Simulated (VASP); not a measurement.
Energy against volume of TiS2 (1T layered). Calculation: PBE GGA with D3 dispersion (zero damping), VASP's PBE PAW potentials (set 64) (plane waves; VASP). Run with 520 eV cut-off, 10×10×6 Γ-centred mesh, first-order Methfessel-Paxton smearing of 0.10 eV, potentials Ti_sv S.

Shape and ions are relaxed at each volume.

```json
[
 {"V (Å³/atom)": "18.355", "E (eV/atom)": "-6.85766"},
 {"V (Å³/atom)": "18.922", "E (eV/atom)": "-6.85981"},
 {"V (Å³/atom)": "19.490", "E (eV/atom)": "-6.85915"},
 {"V (Å³/atom)": "20.058", "E (eV/atom)": "-6.85614"}
]
```

Q: Fit these four points and predict the energy of the run at 17.787 Å³/atom.

A: A cubic in V^(−2/3), the third-order Birch-Murnaghan form, passes through the four points with V0 = 19.06 Å³/atom and B0 = 25 GPa, and gives -6.8521 eV/atom there. The run gave -6.8518 eV/atom, +0.3 meV/atom from the fit; all five points give B0 = 26 GPa.

The compound is TiS2 in the 1T layered structure. It was relaxed first.
